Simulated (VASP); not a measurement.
Output of a VASP run:

### OSZICAR
```
       N       E                     dE             d eps       ncg     rms          rms(c)
DAV:   1     0.261232236498E+01    0.26123E+01   -0.42587E+03   952   0.815E+02
DAV:   2    -0.143151658728E+01   -0.40438E+01   -0.40086E+01  1168   0.482E+01
DAV:   3    -0.146054139880E+01   -0.29025E-01   -0.29022E-01  1280   0.459E+00
DAV:   4    -0.146063099030E+01   -0.89592E-04   -0.89590E-04  1368   0.201E-01
DAV:   5    -0.146063103495E+01   -0.44648E-07   -0.44764E-07  1224   0.512E-03    0.759E+00
DAV:   6    -0.146902939371E+01   -0.83984E-02   -0.11533E-03  1272   0.318E-01    0.455E+00
DAV:   7    -0.147381908748E+01   -0.47897E-02   -0.24832E-03  1176   0.493E-01    0.528E-02
DAV:   8    -0.147382928254E+01   -0.10195E-04   -0.57928E-05  1088   0.754E-02    0.148E-02
DAV:   9    -0.147383167027E+01   -0.23877E-05   -0.61268E-06  1328   0.253E-02    0.349E-03
DAV:  10    -0.147383067150E+01    0.99877E-06   -0.24907E-06   992   0.125E-02    0.290E-03
DAV:  11    -0.147383073381E+01   -0.62312E-07   -0.90117E-08   952   0.268E-03
   1 F= -.14738307E+01 E0= -.14732664E+01  d E =-.112859E-02
```

### OUTCAR
```
------------------------ aborting loop because EDIFF is reached ----------------------------------------
  FORCE on cell =-STRESS in cart. coord.  units (eV):
  Direction    XX          YY          ZZ          XY          YZ          ZX
  --------------------------------------------------------------------------------------
  Total       -0.0470314     -0.1123720     -0.0470314     -0.0000000     -0.0000000      0.0000000
  in kB       -1.8529029     -4.4271338     -1.8529029     -0.0000000     -0.0000000      0.0000000
  external PRESSURE =      -2.7109798 kB  Pullay stress =       0.0000000 kB
  volume of cell :       40.67
      direct lattice vectors                 reciprocal lattice vectors
     0.000000000  2.765702729  2.711473264    -0.184401597  0.180785879  0.184401597
     2.711473264  0.000000000  2.711473264     0.184401597 -0.180785879  0.184401597
     2.711473264  2.765702729  0.000000000     0.184401597  0.180785879 -0.184401597
 POSITION                                       TOTAL-FORCE (eV/Angst)
 -----------------------------------------------------------------------------------
      0.00000      0.00000      0.00000         0.000000      0.000000      0.000000
 -----------------------------------------------------------------------------------
    total drift:                               -0.000000     -0.000000     -0.000000
  FREE ENERGIE OF THE ION-ELECTRON SYSTEM (eV)
  ---------------------------------------------------
  free  energy   TOTEN  =        -1.4738307338 eV

  energy  without entropy=       -1.4727021439  energy(sigma->0) =       -1.47326644
```
(Selected blocks of OUTCAR.)

### POSCAR
```
Yb
1
    0.0000000000     2.7657027291     2.7114732638
    2.7114732638     0.0000000000     2.7114732638
    2.7114732638     2.7657027291     0.0000000000
Yb
1
Direct
  0.0000000000   0.0000000000   0.0000000000
```

**Question.** Write an INCAR and KPOINTS that could have produced this output.

**Answer.** Several could match; the one computed here: the input of the run itself, PBE GGA, plane waves, VASP's PBE PAW potentials (set 64).

### INCAR
```
SYSTEM=Yb
PREC=Accurate; ENCUT=480; LREAL=.False.
LASPH=.True.
EDIFF=1E-7; NELM=100; ALGO=Normal
LMAXMIX=6
ISMEAR=0; SIGMA=0.05
GGA=PE
ISIF=2
LWAVE=.False.; LCHARG=.False.
```

### KPOINTS
```
Automatic mesh
0
gamma
  8 8 8
0 0 0
```

POTCAR, in this order: Yb_2 (PBE.64 set). Program: vasp_std.

The 4f electrons are frozen in the core of the lanthanide potential, so 4f levels, which can set the real gap, and their magnetism are missing.

The compound is Yb in the fcc structure. This cell was strained or had an atom moved on purpose.
